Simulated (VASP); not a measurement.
Input:

```
CELL_PARAMETERS angstrom
      3.28535     0.00000     0.00000
     -1.64268     2.84520     0.00000
      0.00000     0.00000    19.39069
ATOMIC_POSITIONS crystal
  Mo 0.66667 0.33333 0.50000
  Se 0.33333 0.66667 0.58638
  Se 0.33333 0.66667 0.41362
```

Level of theory: PBE GGA with D3 dispersion (Becke-Johnson damping), VASP's PBE PAW potentials (set 64) (plane waves; VASP 6.6.1). Run with PREC = Normal, 400 eV cut-off, 12×12×1 Γ-centred mesh, Gaussian smearing of 0.050 eV, potentials Mo Se.

Estimate the energy per atom (σ→0).

```yaml
energy per atom (σ→0): -7.003 eV/atom
```

The cell is a sheet with vacuum, built from MoSe2 (2H layered).
